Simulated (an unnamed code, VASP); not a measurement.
# Ta (Ta wire along [100], 3 atoms a period) in two plane-wave programs

Aim: how closely do two programs agree when they are given the same cell, functional and k mesh? Of the first pair: The structure shown is the start of the unnamed-code relaxation below; VASP solves that cell, so the two are compared at the walk's first step.

Program: the unnamed code. Level of theory: plane waves, with VASP 6.6.1 beside it; PBE. Results are calculated unless marked as measured.

**1. Set-up**

The cell holds 3 atoms: 3 Ta. Cell: a = 10.120 Å, b = 8.460 Å, c = 3.320 Å, α = 90.0°, β = 90.0°, γ = 90.0°. Vacuum lies along a and b. The structure's axis is c.

Structure file:

```cif
data_structure
_symmetry_space_group_name_H-M 'P 1'
_symmetry_Int_Tables_number 1
_cell_length_a 10.1200
_cell_length_b 8.4600
_cell_length_c 3.3200
_cell_angle_alpha 90.000
_cell_angle_beta 90.000
_cell_angle_gamma 90.000
_cell_volume 284.24
loop_
_atom_site_label
_atom_site_type_symbol
_atom_site_fract_x
_atom_site_fract_y
_atom_site_fract_z
_atom_site_occupancy
Ta1 Ta 0.50000 0.40189 0.00000 1
Ta2 Ta 0.33597 0.59811 0.50000 1
Ta3 Ta 0.66403 0.59811 0.50000 1
```

**2. The unnamed code: relaxation, PBE**

The unnamed code runs on its default PAW (the set named soft_2) files.

The two programs are compared at the cell with which this relaxation starts, whose forces are those of its first step.

input.yaml

```yaml
crystal:
  lattice:
    - [10.12, 0.0, 0.0]
    - [0.0, 8.46, 0.0]
    - [0.0, 0.0, 3.32]
  atoms:
    - { symbol: Ta, position: [0.5, 0.401891253, 0.0] }
    - { symbol: Ta, position: [0.335968379, 0.598108747, 0.5] }
    - { symbol: Ta, position: [0.664031621, 0.598108747, 0.5] }
kpoints:
  mp_grid: { grid: [1, 1, 25] }
scf:
  occupations: { method: fermi_dirac, width: 0.05 }
hamiltonian:
  xc: pbe
relax:
  cell: { fix: [a, b, alpha, beta, gamma] }
  max_steps: 60
```

Launch:

```console
dft run input.yaml --threads 4 --pin off --max-ram 16384MiB --backend cpu --events-out ev --progress --plain --runs-dir out
```

Numbers of over 12 decimals in the logs are rounded to 6 here.

What it wrote:

```text
Engine: dft, aarch64-unknown-linux-gnu
Pseudopotentials: kind: paw
Pseudopotential: Ta, paw, valence charge 13, recommended cutoff 420 eV (normal), Ta.paw
Functional definition: PBE
  parameter kappa = 0.804
  parameter beta = 0.066725
  exchange = pbe_x(kappa = kappa, mu = beta*pi^2/3)
  correlation = pbe_c(beta = beta)
Crystal: 3 atoms, lattice volume = 284.242 Å³
Basis set: ecut = 420 eV, 5575 PW (Γ), exchange–correlation on 144×120×48 points (8 copies of the dense FFT grid, shifted against one another)
Bands: 24, of which v1, the nominal top of the filled ones, is band 20 counted from 1 (19 counted from 0)
Symmetry: 4 space group operations
Space group: Pmm2 (ITA 25), of the structure as read, at distance tolerance 6.6e-5 Å
k-points: 13 of 25
Non-local potential: Ta, projectors of the file, l = 0: 3, l = 1: 2, l = 2: 2, l = 3: 1
PAW form: soft (Blöchl's): semilocal exchange-correlation on the pseudo side does not see the compensation charge
PAW one-centre angular grid: Ta, 590 points (default); XC on 64 Gauss nodes
Initial density: superposition of atomic densities (neutral atoms: chi_scale 0, normalization atom), corrected by the library's trained network
Initial wavefunctions: pseudopotential atomic-orbital guess
Functional: x = pbe(κ = 0.804, μ = 0.219515), c = pbe(β = 0.066725)
SCF iter   1: F=—  HF=-29786.150636 eV  |F-HF|=—  |Δ(HF+E_count)|=         —  Δρ=1.15e-2  dr2=5.46e-1  ethr=1.77e-3  ⟨swp⟩=5.9  Hψ=1366  notcnv=0
preconditioner: auto → LDOS  [metal: Δε(μ)=0.011 eV  Ē_g=2.141 eV  σ=0.050 eV  W_gap=0.06  n_scr=28 (ndim 8)  ℏωp=8.5 eV  f_vac=0.520  D(μ)=7.73/eV (n_scr^D=48)  β→1.0]
SCF iter   2: F=—  HF=-29786.092574 eV  |F-HF|=—  |Δ(HF+E_count)|=   5.81e-2  Δρ=7.25e-3  dr2=2.13e-1  ethr=1.40e-3  ⟨swp⟩=3.2  Hψ=674  notcnv=0
SCF iter   3: F=—  HF=-29786.082719 eV  |F-HF|=—  |Δ(HF+E_count)|=   9.85e-3  Δρ=1.83e-3  dr2=1.89e-2  ethr=5.47e-4  ⟨swp⟩=2.2  Hψ=447  notcnv=0
SCF iter   4: F=—  HF=-29786.082848 eV  |F-HF|=—  |Δ(HF+E_count)|=   1.29e-4  Δρ=7.37e-4  dr2=1.83e-3  ethr=4.86e-5  ⟨swp⟩=2.1  Hψ=409  notcnv=0
SCF iter   5: F=—  HF=-29786.083213 eV  |F-HF|=—  |Δ(HF+E_count)|=   3.66e-4  Δρ=3.05e-4  dr2=3.31e-4  ethr=4.70e-6  ⟨swp⟩=2.0  Hψ=414  notcnv=0
SCF iter   6: F=—  HF=-29786.083415 eV  |F-HF|=—  |Δ(HF+E_count)|=   2.02e-4  Δρ=1.31e-4  dr2=7.67e-5  ethr=8.48e-7  ⟨swp⟩=2.0  Hψ=409  notcnv=0
SCF iter   7: F=—  HF=-29786.083521 eV  |F-HF|=—  |Δ(HF+E_count)|=   1.06e-4  Δρ=4.62e-5  dr2=4.89e-6  ethr=1.97e-7  ⟨swp⟩=2.0  Hψ=386  notcnv=0
SCF iter   8: F=—  HF=-29786.083529 eV  |F-HF|=—  |Δ(HF+E_count)|=   8.38e-6  Δρ=1.77e-5  dr2=5.56e-7  ethr=1.25e-8  ⟨swp⟩=2.0  Hψ=427  notcnv=0
SCF iter   9: F=-29786.083531 eV  HF=-29786.083531 eV  |F-HF|=1.12e-7  |Δ(HF+E_count)|=   1.59e-6  Δρ=5.27e-6  dr2=5.66e-8  ethr=2.56e-10  ⟨swp⟩=5.6  Hψ=1237  notcnv=0
SCF 1 converged in 9 iterations: F = -29786.083531 eV  dr2 = 5.66e-8
  greatest PAW one-centre occupation: 0.999 electrons in one spin orbital (limit 2), on the Ta atom at site 0 (counted from 0), in its partial waves of l = 0
relax step   1: F+E_penalty+E_count = -29786.08353120 eV  Δ(F+E_penalty+E_count) = +0.000e0 eV  max|allowed force component| = 3.479e0 eV/Å  Δτ_max = 0.0000 Å  P = -6.095 GPa  Ω = 284.242 Å³  fix = [a, b, alpha, beta, gamma]  reactions: a -6.607, b -3.007 GPa  (9 SCF iters, dr2 threshold 1.00e-7 eV, accepted)
[...]
relax step   7: F+E_penalty+E_count = -29788.90700462 eV  Δ(F+E_penalty+E_count) = -1.228e-2 eV  max|allowed force component| = 3.845e-2 eV/Å  Δτ_max = 0.0059 Å  P = -0.019 GPa  Ω = 260.287 Å³  energy of the carried Pulay correction = +1.338e-3 eV  fix = [a, b, alpha, beta, gamma]  reactions: a -0.107, b -0.002 GPa  (6 SCF iters, dr2 threshold 3.00e-7 eV, accepted)
[...]
relax step   8: F+E_penalty+E_count = -29788.90708389 eV  Δ(F+E_penalty+E_count) = -7.927e-5 eV  max|allowed force component| = 1.771e-2 eV/Å  Δτ_max = 0.0022 Å  P = -0.013 GPa  Ω = 260.668 Å³  energy of the carried Pulay correction = +1.316e-3 eV  fix = [a, b, alpha, beta, gamma]  reactions: a -0.020, b -0.012 GPa  (6 SCF iters, dr2 threshold 9.24e-8 eV, accepted)
[...]
relax step   9: F+E_penalty+E_count = -29788.90710086 eV  Δ(F+E_penalty+E_count) = -1.697e-5 eV  max|allowed force component| = 9.348e-4 eV/Å  Δτ_max = 0.0007 Å  P = -0.018 GPa  Ω = 260.592 Å³  energy of the carried Pulay correction = +1.321e-3 eV  fix = [a, b, alpha, beta, gamma]  reactions: a -0.047, b -0.010 GPa  (5 SCF iters, dr2 threshold 1.96e-8 eV, accepted)
[...]
relax step  10: F+E_penalty+E_count = -29788.90631153 eV  Δ(F+E_penalty+E_count) = +7.893e-4 eV  max|allowed force component| = 1.435e-3 eV/Å  Δτ_max = 0.0000 Å  P = -0.020 GPa  Ω = 260.592 Å³  fix = [a, b, alpha, beta, gamma]  reactions: a -0.047, b -0.011 GPa  stress off target by 2.06e-3 GPa on what of the cell is left free  SCF on the basis re-selected at this cell (its energy is not comparable with the rows above)  (6 SCF iters)
basis re-selected at this cell: Δ(F+E_penalty+E_count) = +7.893e-4 eV, ΔP = -0.003 GPa vs the last step (what re-selecting the basis moved, of the pressure what is left beyond the Pulay correction that the steps carried, after the strain that the cell walked since its last selection, with what the two solves' SCF thresholds leave and, on support functions, any second-order correction that the steps lacked; it is no m [...]
SCF converged after 6 iterations
Free energy (F): -29788.906312 eV
Harris-Foulkes:  -29788.906312 eV  (|F-HF|=1.46e-11)
Internal energy: -29788.874728 eV  (E = F + TS)
E sigma→0 (E₀):  -29788.890520 eV
Entropy (-TS):   -0.031583 eV (-10.528 meV/atom)
Fermi energy:    1.282986 eV
--- Per-component energies (eV) ---
  E_band       = -1000.390911
  E_kinetic    = 1090.970196
  E_local      = -9390.953392  (includes V_loc(G=0)·N_el)
  E_nonlocal   = 50.649063
  E_hartree    = 4094.385692
  E_xc         = -647.739832
  E_vxc        = -601.821321  (∫ρ·V_xc dr)
  E_paw        = -25190.043223  (= ΣΔE_a)
  E_vpaw       = -338.007413  (= ΣTr[D̂ρ^β])
  E_aug_tail   = 0.000453  (compensation charges beyond the density's cutoff)
  E_ewald      = 203.856314
  E_smearing   = -0.031583  (= −TS)
  E_closure    = 0.000000  (closes the sum)
  Σ components = -29788.906312   (vs F -29788.906312, Δ=0.00e0)
--- Forces (eV/Å), atoms counted from 1 ---
  atom   1  Ta    -0.00000000    -0.00143298     0.00000000
  atom   2  Ta    -0.00064759     0.00071950     0.00000000
  atom   3  Ta     0.00064759     0.00071950    -0.00000000
  max |Σ_I F_I| component: 6.02e-6 eV/Å
--- Stress (GPa, compression-positive) ---
       -0.047476      -0.000000       0.000000
       -0.000000      -0.011443       0.000000
        0.000000       0.000000      -0.002062
  P = ⅓ Tr σ = -0.0203 GPa (-0.203 kbar)
--- Relaxed structure (9 steps of the walk, 8 accepted, 1 SCFs on fresh bases) ---
  F+E_penalty+E_count = -29788.90631153 eV   max|allowed force component| = 1.435e-3 eV/Å   (the final SCF, on the basis selected at the relaxed cell)
  cell:  # Å, volume = 260.5921 Å³
    - [10.12, 0, 0]
    - [0, 8.46, 0]
    - [0, 0, 3.043759]
  atoms:
    - { symbol: Ta, position: [0.5, 0.393790, 0.0] }
    - { symbol: Ta, position: [0.377723, 0.602160, 0.500000] }
    - { symbol: Ta, position: [0.622277, 0.602160, 0.500000] }
```

Run time: 22 s. Hardware: 4 threads of Arm Neoverse V1, shared host; peak memory 0.53 GiB.

Reading the cycles: dr2 is the Hartree energy of the density residual (eV), the measure of convergence; HF is the Harris–Foulkes estimate of the energy, which meets the free energy F at convergence.

**3. VASP: single point, PBE, start cell, pair 1**

The same cell, functional, mesh and smearing now go to VASP, with its own data sets.

Lines of VASP's logs that name or quote its potential files are left out.

INCAR

```
SYSTEM = Ta
PREC = Accurate
ENCUT = 400
EDIFF = 1E-06
NELM = 120
ISMEAR = -1
SIGMA = 0.05
LREAL = .FALSE.
ALGO = Normal
GGA = PE
NBANDS = 22
LASPH = .TRUE.
LORBIT = 11
LWAVE = .FALSE.
LCHARG = .FALSE.
ISIF = 2
GGA_COMPAT = .FALSE.
```

POSCAR

```
Ta
1.0
   10.1200000000      0.0000000000      0.0000000000
    0.0000000000      8.4600000000      0.0000000000
    0.0000000000      0.0000000000      3.3200000000
Ta
3
Direct
    0.5000000000      0.4018912530      0.0000000000
    0.3359683794      0.5981087470      0.5000000000
    0.6640316206      0.5981087470      0.5000000000
```

KPOINTS

```
Automatic mesh
0
Gamma
1 1 25
0 0 0
```

Potentials, in the order of the species: Ta_pv (PBE family, release 64).

Launch:

```console
mpirun -np 1 vasp_std
```

What it wrote:

```text
[banner, memory and clock lines left out]
running    1 mpi-ranks, on    1 nodes
 distrk:  each k-point on    1 cores,    1 groups
 distr:  one band on    1 cores,    1 groups

 POSCAR found type information on POSCAR Ta
 POSCAR found :  1 types and       3 ions
 LDA part: xc-table for (Slater+PW92), standard interpolation
 POSCAR, INCAR and KPOINTS ok, starting setup
 FFT: planning ... GRIDC
 FFT: planning ... GRID_SOFT
 FFT: planning ... GRID
 WAVECAR not read
 entering main loop
       N       E                     dE             d eps       ncg     rms          rms(c)
DAV:   1     0.142664257421E+03    0.14266E+03   -0.15533E+04   836   0.944E+02
DAV:   2    -0.161044505947E+02   -0.15877E+03   -0.15318E+03   650   0.237E+02
DAV:   3    -0.275813309311E+02   -0.11477E+02   -0.10817E+02   820   0.469E+01
DAV:   4    -0.282501334928E+02   -0.66880E+00   -0.60566E+00   816   0.835E+00
DAV:   5    -0.282892792902E+02   -0.39146E-01   -0.38721E-01   812   0.168E+00    0.126E+01
DAV:   6    -0.262135235776E+02    0.20758E+01   -0.20361E+01   832   0.281E+01    0.648E+00
DAV:   7    -0.253319166365E+02    0.88161E+00   -0.12594E+01   818   0.132E+01    0.478E+00
DAV:   8    -0.248496502937E+02    0.48227E+00   -0.39301E+00   812   0.941E+00    0.142E+00
DAV:   9    -0.248101920361E+02    0.39458E-01   -0.36925E-01   844   0.378E+00    0.613E-01
DAV:  10    -0.248082371945E+02    0.19548E-02   -0.39547E-02   856   0.166E+00    0.283E-01
DAV:  11    -0.248090641384E+02   -0.82694E-03   -0.10296E-02   848   0.722E-01    0.128E-01
DAV:  12    -0.248095842398E+02   -0.52010E-03   -0.26769E-03   870   0.415E-01    0.454E-02
DAV:  13    -0.248104128365E+02   -0.82860E-03   -0.56625E-04   638   0.152E-01    0.311E-02
DAV:  14    -0.248106738934E+02   -0.26106E-03   -0.14638E-04   780   0.624E-02    0.234E-02
DAV:  15    -0.248108254914E+02   -0.15160E-03   -0.19526E-04   794   0.943E-02    0.153E-02
DAV:  16    -0.248108317014E+02   -0.62100E-05   -0.47485E-05   774   0.476E-02    0.508E-03
DAV:  17    -0.248108299571E+02    0.17443E-05   -0.60855E-06   546   0.157E-02    0.236E-03
DAV:  18    -0.248108302737E+02   -0.31661E-06   -0.16285E-06   622   0.727E-03
   1 F= -.24810830E+02 E0= -.24774715E+02  d E =-.722307E-01
```

(Continued in part 2 of 2.)

[Lines on the potential files, build, host, timing and source positions are cut from VASP's logs without a mark.]

[Logs are printed without paths, hosts, clocks, repeated set-up lines and the standing remarks that a program may print on its own settings, such as how far it seeks lower states.]

[Hosts, paths, dates, database ids (printed as entryN), source tags and the programs' standing remarks are cut or masked in the printed files.]

[VASP runs that did not converge can be left out without a line of their own.]
